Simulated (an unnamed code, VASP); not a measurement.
**Cross-check of SiC between VASP and the unnamed code**

Aim: how closely do two programs agree when they are given the same cell, functional and k mesh? The cell is generated by rule, not measured, and may not be a known phase. The cell comes out of the VASP series on this material, whose earlier steps may have relaxed, scaled or displaced it; both programs get it as it stands.

Method: plane waves, with VASP 6.6.1 beside it; single point at PBE and band structure at PBE, in the unnamed code.

## Step 1: The structure

Symmetry: Imm2, No. 44, orthorhombic system. The conventional cell has a = 3.004 Å, b = 3.128 Å, c = 4.248 Å, α = 90.00°, β = 90.00°, γ = 90.00°. Si has 4 C at 1.85 to 1.88 Å nearest. Nearest to C lie 4 Si at 1.85 to 1.88 Å. Farther neighbours are not listed.

## Step 2: unnamed code: single point, PBE

The unnamed code runs on its default PAW (the set named soft_2) files.

With cell and atoms fixed, the geometry can't cause a difference; cores, projectors, grids and the points listed under the comparison can.

The input, input.yaml:

```yaml
crystal:
  lattice:
    - [3.0038357033, 0.0, 0.0]
    - [0.0, 4.2480651907, 0.0]
    - [0.0, 0.0, 3.128007322]
  atoms:
    - { symbol: Si, position: [0.0, 0.9976074346, 0.0] }
    - { symbol: Si, position: [0.5, 0.4976074346, 0.5] }
    - { symbol: C, position: [0.0, 0.7523925654, 0.5] }
    - { symbol: C, position: [0.5, 0.2523925654, 0.0] }
hamiltonian:
  xc: pbe
  pseudopotentials: { kind: paw }
kpoints:
  mp_grid: { grid: [14, 10, 14] }
scf:
  occupations: { method: gaussian, width: 0.03 }
  n_extra_bands: 5
output:
  forces: true
  stress: true
  eigenvalues: true
```

On the command line:

```sh
> dft run input.yaml --threads 8 --pin off --max-ram 18432MiB --backend cpu --events-out ev --progress --plain --runs-dir out
```

Numbers of over 12 decimals in the logs are rounded to 6 here.

What it wrote:

```text
scf.n_extra_bands = 5 over 8 filled bands (N_el = 16.0): the run solves 13 bands
Engine: dft, aarch64-unknown-linux-gnu
Pseudopotentials: kind: paw
Pseudopotential: Si, paw, valence charge 4, recommended cutoff 420 eV (normal), Si.paw
Pseudopotential: C, paw, valence charge 4, recommended cutoff 420 eV (normal), C.paw
Functional definition: PBE
  parameter kappa = 0.804
  parameter beta = 0.066725
  exchange = pbe_x(kappa = kappa, mu = beta*pi^2/3)
  correlation = pbe_c(beta = beta)
Crystal: 4 atoms, lattice volume = 39.915 Å³
Basis set: ecut = 420 eV, 779 PW (Γ), exchange–correlation on 48×60×48 points (8 copies of the dense FFT grid, shifted against one another)
Bands: 13, of which v1, the nominal top of the filled ones, is band 8 counted from 1 (7 counted from 0)
Symmetry: 8 space group operations
Space group: Imm2 (ITA 44), of the structure as read, at distance tolerance 3.4e-5 Å
k-points: 384 of 1960 (time reversal used)
Non-local potential: Si, projectors of the file, l = 0: 2, l = 1: 2, l = 2: 2
Non-local potential: C, projectors of the file, l = 0: 2, l = 1: 2, l = 2: 1
PAW form: soft (Blöchl's): semilocal exchange-correlation on the pseudo side does not see the compensation charge
PAW one-centre angular grid: Si, 110 points (default); XC on 64 Gauss nodes
PAW one-centre angular grid: C, 110 points (default); XC on 64 Gauss nodes
Initial density: superposition of atomic densities (neutral atoms: chi_scale 0, normalization atom), corrected by the library's trained network
Initial wavefunctions: pseudopotential atomic-orbital guess
Functional: x = pbe(κ = 0.804, μ = 0.219515), c = pbe(β = 0.066725)
SCF iter   1: F=—  HF=-1774.184622 eV  |F-HF|=—  |Δ(HF+E_count)|=         —  Δρ=1.95e-3  dr2=1.32e-3  ethr=1.77e-3  ⟨swp⟩=5.7  Hψ=33149  notcnv=0
preconditioner: auto → none  [insulator: Δε(μ)=0.924 eV  Ē_g=12.835 eV  σ=0.030 eV  W_gap=1.00  n_scr=6 (ndim 8)  ℏωp=23.5 eV  f_vac=0.000  D(μ)=0.00/eV (n_scr^D=0)  ε∞_Penn≈4.4]
SCF iter   2: F=—  HF=-1774.184878 eV  |F-HF|=—  |Δ(HF+E_count)|=   2.57e-4  Δρ=7.36e-4  dr2=1.10e-4  ethr=8.24e-6  ⟨swp⟩=2.2  Hψ=11161  notcnv=0  defer=4
SCF iter   3: F=—  HF=-1774.184923 eV  |F-HF|=—  |Δ(HF+E_count)|=   4.50e-5  Δρ=3.51e-4  dr2=1.33e-5  ethr=6.90e-7  ⟨swp⟩=2.0  Hψ=7008  notcnv=0  defer=4
SCF iter   4: F=—  HF=-1774.184967 eV  |F-HF|=—  |Δ(HF+E_count)|=   4.35e-5  Δρ=5.39e-5  dr2=4.98e-7  ethr=8.32e-8  ⟨swp⟩=2.1  Hψ=7334  notcnv=0  defer=4
iter 5 did not close the SCF: its close was put off for the readings that it lacked (scf_convergence_deferred on its scf_iter line)
SCF iter   5: F=-1774.184968 eV  HF=-1774.184968 eV  |F-HF|=6.87e-9  |Δ(HF+E_count)|=   9.96e-7  Δρ=4.25e-6  dr2=2.84e-9  ethr=3.11e-9  ⟨swp⟩=2.0  Hψ=7651  notcnv=0  defer=4
SCF iter   6: F=-1774.184968 eV  HF=-1774.184968 eV  |F-HF|=9.14e-11  |Δ(HF+E_count)|=   7.52e-9  Δρ=4.40e-7  dr2=3.27e-11  ethr=1.78e-11  ⟨swp⟩=4.6  Hψ=21466  notcnv=0
SCF 1 converged in 6 iterations: F = -1774.184968 eV  dr2 = 3.27e-11
  greatest PAW one-centre occupation: 0.650 electrons in one spin orbital (limit 2), on the C atom at site 3 (counted from 0), in its partial waves of l = 0
SCF converged after 6 iterations
Free energy (F): -1774.184968 eV
Harris-Foulkes:  -1774.184968 eV  (|F-HF|=9.14e-11)
Internal energy: -1774.184968 eV  (E = F + TS)
E sigma→0 (E₀):  -1774.184968 eV
Fermi energy:    10.589891 eV
--- Per-component energies (eV) ---
  E_band       = 63.350936
  E_kinetic    = 275.423045
  E_local      = -204.318082  (includes V_loc(G=0)·N_el)
  E_nonlocal   = 104.656174
  E_hartree    = 63.399761
  E_xc         = -212.304652
  E_vxc        = -220.427319  (∫ρ·V_xc dr)
  E_paw        = -1224.524134  (= ΣΔE_a)
  E_vpaw       = -18.782424  (= ΣTr[D̂ρ^β])
  E_aug_tail   = 0.000027  (compensation charges beyond the density's cutoff)
  E_ewald      = -576.517107
  E_smearing   = -0.000000  (= −TS)
  E_closure    = 0.000000  (closes the sum)
  Σ components = -1774.184968   (vs F -1774.184968, Δ=0.00e0)
--- Forces (eV/Å), atoms counted from 1 ---
  atom   1  Si     0.00000000    -0.00122043     0.00000000
  atom   2  Si     0.00000000    -0.00122043     0.00000000
  atom   3  C     -0.00000000     0.00121824    -0.00000000
  atom   4  C     -0.00000000     0.00121824    -0.00000000
  max |Σ_I F_I| component: 4.38e-6 eV/Å
--- Stress (GPa, compression-positive) ---
       20.825074       0.000000       0.000000
        0.000000      15.143357       0.000000
        0.000000       0.000000       0.226577
  P = ⅓ Tr σ = 12.0650 GPa (120.650 kbar)
--- Band table (eV; the first three rows and the last of 384) ---
  k-point 0: bands = [... 4 lower, 6.9211, 9.6999, 10.0220, 10.1194, 11.0604, 14.2586, 16.2384, 17.1028, ... 1 higher]
  k-point 1: bands = [... 4 lower, 6.9690, 9.3849, 9.8694, 10.1082, 11.4305, 14.4896, 16.5304, 17.1453, ... 1 higher]
  k-point 2: bands = [... 4 lower, 7.1108, 8.6053, 9.4357, 10.0669, 12.1792, 15.2329, 17.0399, 17.3943, ... 1 higher]
  k-point 383: bands = [... 4 lower, 4.7705, 4.7705, 5.1133, 5.1133, 15.3912, 15.3912, 19.9636, 19.9636, ... 1 higher]
```

Wall time 4.9 s (8 threads of Arm Neoverse N1, shared host); peak memory 0.53 GiB; 36 s of CPU time.

In the SCF lines HF is the Harris–Foulkes energy and dr2 the Hartree energy of the density residual, in eV; the loop may stop once dr2 is under the threshold and the program's other checks hold. Hψ counts applications of the Hamiltonian.

The run ends at a pressure of 12.07 GPa, with forces up to 0.0012 eV/Å.

## Step 3: VASP: single point, PBE

The same cell, functional, mesh and smearing now go to VASP, with its own data sets and cutoff.

Lines of VASP's logs that name or quote its potential files are left out.

The input, INCAR:

```
SYSTEM = SiC
PREC = Normal
ENCUT = 440
EDIFF = 1E-06
NELM = 120
ISMEAR = 0
SIGMA = 0.03
LREAL = .FALSE.
ALGO = Normal
GGA = PE
NBANDS = 14
LORBIT = 11
LWAVE = .FALSE.
LCHARG = .FALSE.
KPAR = 4
```

The input, POSCAR:

```
SiC
1.0
    3.0038357033      0.0000000000      0.0000000000
    0.0000000000      4.2480651907      0.0000000000
    0.0000000000      0.0000000000      3.1280073220
Si C
2 2
Direct
    0.0000000000      0.9976074346      0.0000000000
    0.5000000000      0.4976074346      0.5000000000
    0.0000000000      0.7523925654      0.5000000000
    0.5000000000      0.2523925654      0.0000000000
```

The input, KPOINTS:

```
Automatic mesh
0
Gamma
14 10 14
0 0 0
```

The projector-augmented-wave data sets are Si and C (PBE family, release 64).

On the command line:

```sh
> mpirun -np 4 vasp_std
```

What it wrote:

```text
[banner, memory and clock lines left out]
running    4 mpi-ranks, on    1 nodes
 distrk:  each k-point on    1 cores,    4 groups
 distr:  one band on    1 cores,    1 groups

 POSCAR found type information on POSCAR SiC
 POSCAR found :  2 types and       4 ions
 LDA part: xc-table for (Slater+PW92), standard interpolation
 POSCAR, INCAR and KPOINTS ok, starting setup
 FFT: planning ... GRIDC
 FFT: planning ... GRID_SOFT
 FFT: planning ... GRID
 WAVECAR not read
 entering main loop
       N       E                     dE             d eps       ncg     rms          rms(c)
DAV:   1     0.236143036956E+02    0.23614E+02   -0.65551E+03 10784   0.870E+02
DAV:   2    -0.314416084629E+02   -0.55056E+02   -0.50502E+02 14842   0.163E+02
DAV:   3    -0.338857427046E+02   -0.24441E+01   -0.24339E+01 14736   0.324E+01
DAV:   4    -0.339067554697E+02   -0.21013E-01   -0.21009E-01 12156   0.358E+00
DAV:   5    -0.339070275675E+02   -0.27210E-03   -0.27205E-03 14832   0.375E-01    0.130E+01
DAV:   6    -0.301095971508E+02    0.37974E+01   -0.88820E+00 13776   0.182E+01    0.594E+00
DAV:   7    -0.300094381243E+02    0.10016E+00   -0.11527E+00 14094   0.654E+00    0.258E+00
DAV:   8    -0.299929212009E+02    0.16517E-01   -0.56981E-02 12480   0.157E+00    0.579E-01
DAV:   9    -0.299914590040E+02    0.14622E-02   -0.80505E-03 13938   0.624E-01    0.130E-01
DAV:  10    -0.299916789449E+02   -0.21994E-03   -0.77746E-04 13398   0.186E-01    0.593E-02
DAV:  11    -0.299916979004E+02   -0.18955E-04   -0.78909E-05 13368   0.687E-02    0.152E-02
DAV:  12    -0.299916984518E+02   -0.55143E-06   -0.42511E-06 13162   0.148E-02
   1 F= -.29991698E+02 E0= -.29991698E+02  d E =-.366047E-12
```

OUTCAR, selected parts (step 3):

```text
ion  position               nearest neighbor table
   1  0.000  0.998  0.000-   4 1.85   4 1.85   3 1.88   3 1.88   2 3.04   2 3.04   2 3.04   2 3.04
                             2 3.04   2 3.04   2 3.04   2 3.04
   2  0.500  0.498  0.500-   3 1.85   3 1.85   4 1.88   4 1.88   1 3.04   1 3.04   1 3.04   1 3.04
                             1 3.04   1 3.04   1 3.04   1 3.04
   3  0.000  0.752  0.500-   2 1.85   2 1.85   1 1.88   1 1.88
   4  0.500  0.252  0.000-   1 1.85   1 1.85   2 1.88   2 1.88

  LATTYP: Found a simple orthorhombic cell.
 ALAT       =     3.0038357033
 B/A-ratio  =     1.0413376865
 C/A-ratio  =     1.4142135624

 Subroutine GETGRP returns: Found  4 space group operations
 (whereof  4 operations were pure point group operations)

The static configuration has the point symmetry C_2v.

 Found    384 irreducible k-points:

   k-points           NKPTS =    384   k-points in BZ     NKDIM =    384   number of bands    NBANDS=     14

   dimension x,y,z NGX =    16 NGY =   24 NGZ =   16
   dimension x,y,z NGXF=    32 NGYF=   48 NGZF=   32

   ENCUT  =  440.0 eV  32.34 Ry    5.69 a.u.   5.14  7.27  5.35*2*pi/ulx,y,z

   NELECT =      16.0000    total number of electrons

 k-points in reciprocal lattice and weights: Automatic mesh
   0.00000000  0.00000000  0.00000000       0.001
   0.07142857  0.00000000  0.00000000       0.001
   0.14285714  0.00000000  0.00000000       0.001
   0.21428571  0.00000000  0.00000000       0.001
   0.28571429  0.00000000  0.00000000       0.001
   0.35714286  0.00000000  0.00000000       0.001
   0.42857143  0.00000000  0.00000000       0.001
   0.50000000  0.00000000  0.00000000       0.001
   0.00000000  0.10000000  0.00000000       0.001
[...]
0.42857143  0.50000000  0.50000000       0.001
   0.50000000  0.50000000  0.50000000       0.001

 average (electrostatic) potential at core
       1 -79.8718       2 -79.8718       3 -44.2703       4 -44.2703

 E-fermi :   8.8218

 k-point     1 :       0.0000    0.0000    0.0000
  band No.  band energies     occupation
    ...
      4       4.7547      2.00000
      5       5.5008      2.00000
      6       8.2742      2.00000
      7       8.5985      2.00000
      8       8.6979      2.00000
      9       9.6337      0.00000
     10      12.8324      0.00000
     11      14.8299      0.00000
     12      15.6787      0.00000
     13      16.4068      0.00000
    ...

 k-point     2 :       0.0714    0.0000    0.0000
  band No.  band energies     occupation
    ...
      4       4.8098      2.00000
      5       5.0590      2.00000
      6       8.2697      2.00000
      7       8.3666      2.00000
      8       8.4817      2.00000
      9       9.8764      0.00000
     10      13.2536      0.00000
     11      14.8940      0.00000
     12      15.7255      0.00000
     13      16.4274      0.00000
    ...

 k-point     3 :       0.1429    0.0000    0.0000
  band No.  band energies     occupation
    ...
      4       4.1221      2.00000
      5       4.9730      2.00000
      6       7.5537      2.00000
      7       8.1163      2.00000
      8       8.2467      2.00000
      9      10.3412      0.00000
     10      14.4018      0.00000
     11      15.0588      0.00000
     12      15.8598      0.00000
     13      16.2688      0.00000
    ...

  Total        5.1015062      3.6754621     -0.0476190      0.0000000      0.0000000      0.0000000
  in kB      204.7735646    147.5324033     -1.9114198      0.0000000      0.0000000      0.0000000
  external PRESSURE =     116.7981827 kB  Pullay stress =       0.0000000 kB

  energy-cutoff  :      440.00
  volume of cell :       39.91
      direct lattice vectors                 reciprocal lattice vectors
     3.003835703  0.000000000  0.000000000     0.332907688  0.000000000  0.000000000
     0.000000000  4.248065191  0.000000000     0.000000000  0.235401284  0.000000000
     0.000000000  0.000000000  3.128007322     0.000000000  0.000000000  0.319692346

 POSITION                                       TOTAL-FORCE (eV/Angst)
 -----------------------------------------------------------------------------------
      0.00000      4.23790      0.00000         0.000000     -0.000396      0.000000
      1.50192      2.11387      1.56400        -0.000000     -0.000396      0.000000
      0.00000      3.19621      1.56400        -0.000000      0.000396     -0.000000
      1.50192      1.07218      0.00000         0.000000      0.000396     -0.000000
 -----------------------------------------------------------------------------------
    total drift:                                0.000000      0.000889      0.000001

  FREE ENERGIE OF THE ION-ELECTRON SYSTEM (eV)
  ---------------------------------------------------
  free  energy   TOTEN  =       -29.9916984518 eV

  energy  without entropy=      -29.9916984518  energy(sigma->0) =      -29.99169845

 total charge
# of ion       s       p       d       tot
------------------------------------------
    1        0.711   0.999   0.000   1.710
    2        0.711   0.999   0.000   1.710
    3        0.844   1.744   0.000   2.588
    4        0.844   1.744   0.000   2.588
--------------------------------------------------
tot          3.111   5.486   0.000   8.597

[... 3 further parts left out ...]
```

The run ends at a pressure of 11.68 GPa, with forces up to 4.0e-4 eV/Å.

## Step 4: Comparison

Known differences besides the PAW data sets themselves: the cutoff is 420 eV in the unnamed code and 440 eV in VASP (PREC = Normal); VASP leaves aspherical gradient terms in its spheres out (LASPH is not set), the unnamed code keeps them. Total energies have different zeros and are not compared.

Both answers:

```
              quantity  unnamed  VASP  difference
        pressure (GPa)   12.06  11.68       +0.39
gap on the k mesh (eV)   0.941  0.936      +0.005
```

The unnamed code's pressure holds a Pulay correction of 0.29 GPa; VASP's holds none.

## Step 5: unnamed code: band structure, PBE

The same path points are solved in both programs, so levels can be compared one by one.

The input, input.yaml:

```yaml
crystal:
  lattice:
    - [3.0038357033, 0.0, 0.0]
    - [0.0, 4.2480651907, 0.0]
    - [0.0, 0.0, 28.512029288]
  atoms:
    - { symbol: Si, position: [0.0, 0.0413730629, 0.2880570464] }
    - { symbol: Si, position: [0.5, 0.4908301332, 0.3331602458] }
    - { symbol: Si, position: [0.0, 0.9935236906, 0.3904793717] }
    - { symbol: Si, position: [0.5, 0.4913180191, 0.4448681594] }
    - { symbol: Si, position: [0.0, 0.9926161346, 0.5] }
    - { symbol: Si, position: [0.5, 0.4913180191, 0.5551318406] }
    - { symbol: Si, position: [0.0, 0.9935236906, 0.6095206283] }
    - { symbol: Si, position: [0.5, 0.4908301332, 0.6668397542] }
    - { symbol: Si, position: [0.0, 0.0413730629, 0.7119429536] }
    - { symbol: C, position: [0.0, 0.7423068407, 0.3348412146] }
    - { symbol: C, position: [0.5, 0.2500499712, 0.2784916479] }
    - { symbol: C, position: [0.0, 0.7466174505, 0.4450792417] }
    - { symbol: C, position: [0.5, 0.2490491095, 0.3897063058] }
    - { symbol: C, position: [0.0, 0.7466174505, 0.5549207583] }
    - { symbol: C, position: [0.5, 0.2472473102, 0.5] }
    - { symbol: C, position: [0.0, 0.7423068407, 0.6651587854] }
    - { symbol: C, position: [0.5, 0.2490491095, 0.6102936942] }
    - { symbol: C, position: [0.5, 0.2500499712, 0.7215083521] }
hamiltonian:
  xc: pbe
  pseudopotentials: { kind: paw }
kpoints:
  mp_grid: { grid: [8, 6, 1] }
  band_path:
    path:
      - [0.0, 0.0, 0.0]
      - [0.07692, 0.0, 0.0]
      - [0.15385, 0.0, 0.0]
      - [0.26923, 0.0, 0.0]
      - [0.34615, 0.0, 0.0]
      - [0.42308, 0.0, 0.0]
      - [0.5, 0.0, 0.0]
      - [0.5, 0.07692, 0.0]
      - [0.5, 0.19231, 0.0]
      - [0.5, 0.26923, 0.0]
      - [0.5, 0.34615, 0.0]
      - [0.5, 0.46154, 0.0]
      - [0.5, 0.5, 0.0]
      - [0.42308, 0.5, 0.0]
      - [0.30769, 0.5, 0.0]
      - [0.23077, 0.5, 0.0]
      - [0.11538, 0.5, 0.0]
      - [0.03846, 0.5, 0.0]
      - [0.0, 0.5, 0.0]
      - [0.0, 0.38462, 0.0]
      - [0.0, 0.30769, 0.0]
      - [0.0, 0.23077, 0.0]
      - [0.0, 0.11538, 0.0]
      - [0.0, 0.03846, 0.0]
      - [0.03846, 0.03846, 0.0]
      - [0.11538, 0.11538, 0.0]
      - [0.19231, 0.19231, 0.0]
      - [0.30769, 0.30769, 0.0]
      - [0.38462, 0.38462, 0.0]
      - [0.5, 0.5, 0.0]
    npoints: 1
scf:
  occupations: { method: gaussian, width: 0.03 }
  n_extra_bands: 15
efield:
  axis: 3
  dipole_correction: true
  ramp_width: 0.04
output:
  forces: true
  eigenvalues: true
  write_density: true
  write_potential: true
  elf: true
  volumetric_format: npy
```

On the command line:

```sh
> dft run input.yaml --threads 8 --pin off --max-ram 18432MiB --backend cpu --events-out ev --progress --plain --runs-dir out
```

What it wrote:

```text
[...]
Crystal: 18 atoms, lattice volume = 363.827 Å³
Basis set: ecut = 420 eV, 7035 PW (Γ), exchange–correlation on 48×60×384 points (8 copies of the dense FFT grid, shifted against one another)
Bands: 51, of which v1, the nominal top of the filled ones, is band 36 counted from 1 (35 counted from 0)
Symmetry: 2 space group operations
[...]
k-point 0: bands = [... 32 lower, 1.8294, 1.8710, 2.0108, 2.0147, 3.5226, 4.3474, 5.1059, 5.2865, ... 11 higher]
  k-point 1: bands = [... 32 lower, 1.6355, 1.7125, 1.7335, 1.9339, 3.8221, 4.5698, 5.1562, 5.3072, ... 11 higher]
  k-point 2: bands = [... 32 lower, 1.1064, 1.1146, 1.8056, 1.8305, 4.5408, 4.8206, 5.2724, 5.7810, ... 11 higher]
  k-point 19: bands = [... 32 lower, 0.5116, 0.6446, 2.1165, 2.2105, 3.9517, 4.0566, 6.9492, 7.0980, ... 11 higher]
[key lines of the parts left out:]
SCF converged after 8 iterations
Free energy (F): -7978.891944 eV
Fermi energy:    2.409136 eV
Dipole field:    D = -0.000001 V/Å  (p = -0.000001 e·Å, saw-weighted, corrected)
Work function:   Φ+ = 5.4429 eV   Φ− = 5.4428 eV
```

Wall time 23 s (8 threads); peak memory 1.4 GiB; 2.9 min of CPU time.

[end of part 1 of 2]

[Lines on the potential files, build, host, timing and source positions are cut from VASP's logs without a mark.]

[Logs are printed without paths, hosts, clocks, repeated set-up lines and the standing remarks that a program may print on its own settings, such as how far it seeks lower states.]

[Hosts, paths, dates, database ids (printed as entryN), source tags and the programs' standing remarks are cut or masked in the printed files.]
